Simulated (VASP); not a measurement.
A convergence study with VASP on HfB$_{2}$ (AlB2 type): one setting is varied, all else stays as given below, so the limit is that of these other settings.

```xyz
3
Lattice="1.5700 -2.7193 0.0000 1.5700 2.7193 0.0000 0.0000 0.0000 3.4800" Properties=species:S:1:pos:R:3 pbc="T T T"
Hf     0.0000     0.0000     0.0000
B      1.5700     0.9064     1.7400
B      1.5700    -0.9064     1.7400
```

All values below come from PBE GGA, VASP's PBE PAW potentials (set 64) (plane waves; VASP 6.6.1). The tightest run used: 700 eV cut-off, 17×17×13 Monkhorst-Pack mesh, first-order Methfessel-Paxton smearing of 0.10 eV, potentials Hf_pv B.

```
setting     E (eV/atom)  pressure (GPa)  irreducible k-points
----------  -----------  --------------  --------------------
1×1×1 mesh      -6.1630           23.54                     1
2×2×2 mesh      -8.9237            0.71                     2
3×3×2 mesh      -8.8247           -0.09                     3
4×4×3 mesh      -8.7922            1.31                    12
5×5×4 mesh      -8.7896            1.12                    10
6×6×5 mesh      -8.8028            0.98                    36
7×7×5 mesh      -8.7888            1.15                    24
8×8×6 mesh      -8.8000            1.02                    60
```

Task: These are the cheaper rows. Estimate the results at 17×17×13 mesh, and how far the last row shown lies from them.

Result: 
| quantity | tightest run | last row shown is off by |
|---|---|---|
| E (eV/atom) | -8.8017 | 0.0017 |
| pressure (GPa) | 0.99 | 0.03 |

The compound is HfB2 in the AlB2 type structure. The cell was not relaxed at this level.
